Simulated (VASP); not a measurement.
# CuTe (Pm-3m) in VASP: reference runs

How does CuTe come out in PBE? The cell is run as given.

Everything below comes from runs of VASP 6.6.1. Logs are shortened: lines on timing, memory, paths and dates and some standing lists are left out, and cuts for length are marked.

## (1) The crystal as given

Symmetry: Pm-3m, No. 221, cubic system. Conventional cell: a = 3.585 Å, b = 3.585 Å, c = 3.585 Å, α = 90.00°, β = 90.00°, γ = 90.00°. Cu (site symmetry m-3m) has 8 Te at 3.10 Å as nearest neighbours. Te (site symmetry m-3m) has 8 Cu at 3.10 Å as nearest neighbours.

The cell was built by a generator and needn't be a form met in nature.

## (2) Single point, PBE

INCAR reads:

```
PREC = Accurate ; ENCUT = 520
EDIFF = 1E-7 ; ISMEAR = -1
SIGMA = 0.05 ; LREAL = False
LASPH = True ; NELM = 80
ALGO = Normal ; ISIF = 2
LWAVE = False ; LCHARG = False
GGA = PE ; NBANDS = 16
```

KPOINTS reads:

```
regular mesh
0
Gamma
  8 8 8
```

POSCAR reads:

```
CuTe
1.0
    3.5846399500      0.0000000000      0.0000000000
    0.0000000000      3.5846399500      0.0000000000
    0.0000000000      0.0000000000      3.5846399500
Cu Te
1 1
Direct
    0.0000000000      0.0000000000      0.0000000000
    0.5000000000      0.5000000000      0.5000000000
```

Potentials or basis: VASP PAW PBE potentials, release 64 (Cu, Te).

The run is started by

```bash
$ cat potpaw_PBE.64/Cu/POTCAR potpaw_PBE.64/Te/POTCAR > POTCAR
$ mpirun -np 1 vasp_std > vasp.out
```

OUTCAR:

```text
PREC = Accurate
   ENCUT = 520
   EDIFF = 1E-7
   ISMEAR = -1
   LREAL = False
   LASPH = True
   NELM = 80
   ISIF = 2
   GGA = PE

 ion  position               nearest neighbor table
   1  0.000  0.000  0.000-   2 3.10   2 3.10   2 3.10   2 3.10   2 3.10   2 3.10   2 3.10   2 3.10

   2  0.500  0.500  0.500-   1 3.10   1 3.10   1 3.10   1 3.10   1 3.10   1 3.10   1 3.10   1 3.10

  LATTYP: Found a simple cubic cell.
 ALAT       =     3.5846399500

  Lattice vectors:

 A1 = (   3.5846399500,   0.0000000000,   0.0000000000)
 A2 = (   0.0000000000,   3.5846399500,   0.0000000000)
 A3 = (   0.0000000000,   0.0000000000,   3.5846399500)

Analysis of symmetry for initial positions (statically):
=====================================================================
 Subroutine PRICEL returns:
 Original cell was already a primitive cell.

 Routine SETGRP: Setting up the symmetry group for a
 simple cubic supercell.

 Subroutine GETGRP returns: Found 48 space group operations
 (whereof 48 operations were pure point group operations)
 out of a pool of 48 trial point group operations.

The static configuration has the point symmetry O_h .

Analysis of symmetry for dynamics (positions and initial velocities):
=====================================================================
 Subroutine PRICEL returns:
 Original cell was already a primitive cell.

 Routine SETGRP: Setting up the symmetry group for a
 simple cubic supercell.

 Subroutine GETGRP returns: Found 48 space group operations
 (whereof 48 operations were pure point group operations)
 out of a pool of 48 trial point group operations.

The dynamic configuration has the point symmetry O_h .

 Subroutine INISYM returns: Found 48 space group operations
 (whereof 48 operations are pure point group operations),
 and found     1 'primitive' translations

----------------------------------------------------------------------------------------

                                     Primitive cell

  volume of cell :      46.0613

  direct lattice vectors                    reciprocal lattice vectors
     3.584639950  0.000000000  0.000000000     0.278968045  0.000000000  0.000000000
     0.000000000  3.584639950  0.000000000     0.000000000  0.278968045  0.000000000
     0.000000000  0.000000000  3.584639950     0.000000000  0.000000000  0.278968045

  length of vectors
     3.584639950  3.584639950  3.584639950     0.278968045  0.278968045  0.278968045

  position of ions in fractional coordinates (direct lattice)
     0.000000000  0.000000000  0.000000000
     0.500000000  0.500000000  0.500000000

  ion indices of the primitive-cell ions
   primitive index   ion index
                 1           1
                 2           2

----------------------------------------------------------------------------------------

 KPOINTS: regular mesh

Automatic generation of k-mesh.
 Grid dimensions read from file:
 generate k-points for:    8    8    8

 Generating k-lattice:

  Cartesian coordinates                     Fractional coordinates (reciprocal lattice)
     0.034871006  0.000000000  0.000000000     0.125000000  0.000000000  0.000000000
     0.000000000  0.034871006  0.000000000     0.000000000  0.125000000  0.000000000
     0.000000000  0.000000000  0.034871006     0.000000000  0.000000000  0.125000000

  Length of vectors
     0.034871006  0.034871006  0.034871006

  Shift w.r.t. Gamma in fractional coordinates (k-lattice)
     0.000000000  0.000000000  0.000000000

 Subroutine IBZKPT returns following result:
 ===========================================

 Found     35 irreducible k-points:

 Following reciprocal coordinates:
            Coordinates               Weight
  0.000000  0.000000  0.000000      1.000000
  0.125000  0.000000  0.000000      6.000000
  0.250000  0.000000  0.000000      6.000000
  0.375000  0.000000  0.000000      6.000000
  0.500000  0.000000  0.000000      3.000000
  0.125000  0.125000  0.000000     12.000000
[... 16 lines left out ...]
  0.375000  0.375000  0.125000     24.000000
  0.500000  0.375000  0.125000     24.000000
 [... further k-points ...]
   k-points           NKPTS =     35   k-points in BZ     NKDIM =     35   number of bands    NBANDS=     16
   number of dos      NEDOS =    301   number of ions     NIONS =      2
   total plane-waves  NPLWV =  21952
   dimension x,y,z NGX =    28 NGY =   28 NGZ =   28
   dimension x,y,z NGXF=    56 NGYF=   56 NGZF=   56
   ions per type =               1   1
   NGX,Y,Z   is equivalent  to a cutoff of  12.99, 12.99, 12.99 a.u.
   NGXF,Y,Z  is equivalent  to a cutoff of  25.97, 25.97, 25.97 a.u.
 SYSTEM =  unknown system
   PREC   = accura    normal or accurate (medium, high low for compatibility)
   ISTART =      0    job   : 0-new  1-cont  2-samecut
   ICHARG =      2    charge: 1-file 2-atom 10-const
   ISPIN  =      1    spin polarized calculation?
   LNONCOLLINEAR =      F non collinear calculations
   LSORBIT =      F    spin-orbit coupling
   LASPH  =      T    aspherical Exc in radial PAW
   ENCUT  =  520.0 eV  38.22 Ry    6.18 a.u.   6.67  6.67  6.67*2*pi/ulx,y,z
   NELM   =     80;   NELMIN=  2; NELMDL= -5     # of ELM steps
   EDIFF  = 0.1E-06   stopping-criterion for ELM
   LREAL  =      F    real-space projection
   EDIFFG = 0.1E-05   stopping-criterion for IOM
   NSW    =      0    number of steps for IOM
   IBRION =     -1    ionic relax: 0-MD 1-quasi-New 2-CG
   NFREE  =      0    steps in history (QN), initial steepest desc. (CG)
   ISIF   =      2    stress and relaxation
   ISYM   =      2    0-nonsym 1-usesym 2-fastsym
   POTIM  = 0.5000    time-step for ionic-motion
   TEBEG  =    0.0;   TEEND  =   0.0 temperature during run
   PSTRESS=    0.0 pullay stress
   NELECT =      17.0000    total number of electrons
   NUPDOWN=      -1.0000    fix difference up-down
   EMIN   =  10.00;   EMAX   =-10.00  energy-range for DOS
   EFERMI =   0.00;   METHOD = LEGACY
   ISMEAR =    -1;   SIGMA  =   0.05  broadening in eV -4-tet -1-fermi 0-gaus
   EFERMI_NEDOS =   21; number of points for ismear=-14 and -15
   IALGO  =     38    algorithm
   IMIX   =      4    mixing-type and parameters
     AMIX     =   0.40;   BMIX     =  1.00
     AMIX_MAG =   1.60;   BMIX_MAG =  1.00
  volume/ion in A,a.u.               =      23.03       155.42
  Fermi-wavevector in a.u.,A,eV,Ry     =   1.174300  2.219105 18.762157  1.378980
  Thomas-Fermi vector in A             =   2.310699
   LORBIT       =      0    0 simple, 1 ext, 2 COOP (PROOUT), +10 PAW based schemes
   GGA     = PE    functional components
   LHFCALC =     F    Hartree Fock is set to
   AEXX    =    0.0000 exact exchange contribution
   IVDW    =     0    specifies the selected vdW correction
   LEPSILON=     F    determine dielectric tensor
   LRPA    =     F    only Hartree local field effects (RPA)
 non-spin polarized calculation
  energy-cutoff  :      520.00
  volume of cell :       46.06
 maximum number of plane-waves:      1260
 NGX is ok and might be reduce to    28
   NGX = 13   NGY = 13   NGZ = 13

 number of electron      16.9999968 magnetization

 Free energy of the ion-electron system (eV)
  ---------------------------------------------------
  ext. energy  EPLUGINS =         0.00000000
  ---------------------------------------------------
  free energy    TOTEN  =        -5.94029033 eV

  energy without entropy =       -5.92734418  energy(sigma->0) =       -5.93381726

 E-fermi :   6.5506     XC(G=0): -10.2609

 val. band max:        6.4566244608   @ k =   0.5000   0.3750   0.1250
 cond. band min:       6.5938310839   @ k =   0.3750   0.1250   0.1250
 fundamental gap:      0.1372066231
 Fermi energy:         6.5506372473

 k-point     1 :       0.0000    0.0000    0.0000
  band No.  band energies     occupation
      1      -6.3109      2.00000
      2       3.9189      2.00000
      3       3.9189      2.00000
      4       4.3443      2.00000
      5       4.3443      2.00000
      6       4.3443      2.00000
[... 8 lines left out ...]
     15      17.4491      0.00000
     16      20.3191      0.00000

 k-point     2 :       0.1250    0.0000    0.0000
  band No.  band energies     occupation
      1      -6.1804      2.00000
      2       3.6435      2.00000
      3       3.9334      2.00000
      4       4.2416      2.00000
      5       4.2416      2.00000
      6       4.3463      2.00000
[... 8 lines left out ...]
     15      16.5427      0.00000
     16      19.6655      0.00000

 k-point     3 :       0.2500    0.0000    0.0000
  band No.  band energies     occupation
      1      -5.8227      2.00000
      2       2.1151      2.00000
      3       3.9688      2.00000
      4       4.0613      2.00000
      5       4.0613      2.00000
      6       4.3512      2.00000
[... 8 lines left out ...]
     15      16.0941      0.00000
     16      17.8138      0.00000

 k-point     4 :       0.3750    0.0000    0.0000
  band No.  band energies     occupation
      1      -5.3743      2.00000
      2       0.7101      2.00000
      3       3.9285      2.00000
      4       3.9285      2.00000
      5       4.0045      2.00000
      6       4.3560      2.00000
[... 8 lines left out ...]
     15      16.4365      0.00000
     16      18.9503      0.00000
[... 324 lines left out ...]
 k-point    22 :       0.5000    0.2500    0.1250
  band No.  band energies     occupation
      1      -4.6192      2.00000
      2       0.9538      2.00000
      3       3.2836      2.00000
      4       4.1081      2.00000
      5       4.1163      2.00000
      6       4.2534      2.00000
[... 8 lines left out ...]
     15      17.4390      0.00000
     16      18.2121      0.00000

 k-point    23 :       0.3750    0.3750    0.1250
  band No.  band energies     occupation
      1      -4.4448      2.00000
      2       1.8944      2.00000
      3       2.3053      2.00000
      4       4.0122      2.00000
      5       4.1933      2.00000
      6       4.2774      2.00000
[... 8 lines left out ...]
     15      18.4068      0.00000
     16      18.5184      0.00000

 k-point    24 :       0.5000    0.3750    0.1250
  band No.  band energies     occupation
      1      -4.2576      2.00000
      2       1.6147      2.00000
      3       2.4473      2.00000
      4       4.0336      2.00000
      5       4.2485      2.00000
      6       4.2762      2.00000
[... 8 lines left out ...]
     15      18.0731      0.00000
     16      18.6976      0.00000

 [... further k-points ...]

------------------------ aborting loop because EDIFF is reached ----------------------------------------

  FORCE on cell =-STRESS in cart. coord.  units (eV):
  Direction    XX          YY          ZZ          XY          YZ          ZX
  --------------------------------------------------------------------------------------
  -------------------------------------------------------------------------------------
  Total       -1.8426807     -1.8426807     -1.8426807     -0.0000000      0.0000000      0.0000000
  in kB      -64.0949844    -64.0949844    -64.0949844     -0.0000000      0.0000000      0.0000000
  external PRESSURE =     -64.0949844 kB  Pullay stress =       0.0000000 kB

 VOLUME and BASIS-vectors are now :
 -----------------------------------------------------------------------------
  energy-cutoff  :      520.00
  volume of cell :       46.06
      direct lattice vectors                 reciprocal lattice vectors
     3.584639950  0.000000000  0.000000000     0.278968045  0.000000000  0.000000000
     0.000000000  3.584639950  0.000000000     0.000000000  0.278968045  0.000000000
     0.000000000  0.000000000  3.584639950     0.000000000  0.000000000  0.278968045

 POSITION                                       TOTAL-FORCE (eV/Angst)
 -----------------------------------------------------------------------------------
      0.00000      0.00000      0.00000         0.000000      0.000000      0.000000
      1.79232      1.79232      1.79232         0.000000      0.000000      0.000000
 -----------------------------------------------------------------------------------
    total drift:                               -0.000000      0.000000     -0.000000

  FREE ENERGIE OF THE ION-ELECTRON SYSTEM (eV)
  ---------------------------------------------------
  free  energy   TOTEN  =        -5.9402903293 eV

  energy  without entropy=       -5.9273441844  energy(sigma->0) =       -5.93381726
```

Wall time 23 s (1 thread of AMD EPYC 7R43 (Zen 3), shared host); peak memory 0.14 GiB.

What came out:

```yaml
Free_energy: -5.9403 eV
Pressure: -6.4 GPa
Band_gap_on_the_k_mesh: none (metal or under the smearing width)
```
